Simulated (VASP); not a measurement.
OSZICAR of a VASP run on IrO$_{2}$ (space group P4_2/mnm):

OSZICAR:
```
       N       E                     dE             d eps       ncg     rms          rms(c)
DAV:   1     0.476837197104E+03    0.47684E+03   -0.21557E+04  4500   0.167E+03
DAV:   2     0.808881045493E+01   -0.46875E+03   -0.45929E+03  4614   0.481E+02
DAV:   3    -0.504569420470E+02   -0.58546E+02   -0.57202E+02  6739   0.163E+02
DAV:   4    -0.528030732779E+02   -0.23461E+01   -0.23264E+01  5572   0.323E+01
DAV:   5    -0.528699847488E+02   -0.66911E-01   -0.66727E-01  5986   0.554E+00    0.514E+01
DAV:   6    -0.463238197816E+02    0.65462E+01   -0.46053E+01  6752   0.609E+01    0.227E+01
DAV:   7    -0.457008494513E+02    0.62297E+00   -0.58357E+00  6846   0.284E+01    0.151E+01
DAV:   8    -0.455609098868E+02    0.13994E+00   -0.59783E-01  7130   0.864E+00    0.848E-01
DAV:   9    -0.455573793502E+02    0.35305E-02   -0.30280E-02  5499   0.130E+00    0.453E-01
DAV:  10    -0.455554345147E+02    0.19448E-02   -0.68743E-03  6117   0.968E-01    0.143E-01
DAV:  11    -0.455553070297E+02    0.12748E-03   -0.13539E-03  5555   0.266E-01    0.529E-02
DAV:  12    -0.455552975031E+02    0.95266E-05   -0.87557E-05  6782   0.123E-01    0.232E-02
DAV:  13    -0.455552980937E+02   -0.59056E-06   -0.90976E-06  5399   0.228E-02    0.311E-03
DAV:  14    -0.455552980141E+02    0.79626E-07   -0.31434E-07  4983   0.472E-03
   1 F= -.45555298E+02 E0= -.45555298E+02  d E =0.000000E+00
```

Task: Which electronic solver shows in the log?

Result: It is blocked Davidson (ALGO = Normal, or the opening steps of other solvers). The INCAR had ALGO = Normal.

Task: Can the final energy be trusted as converged?

Result: The calculation finished and met its thresholds. It stopped with EDIFF = 1E-7, NELM = 100 (PBEsol GGA, plane waves, VASP's PBE PAW potentials (set 64)).

The structure comes from a measured IrO2 entry (P4_2/mnm) of the Crystallography Open Database, whose conditions weren't checked. It was relaxed first.
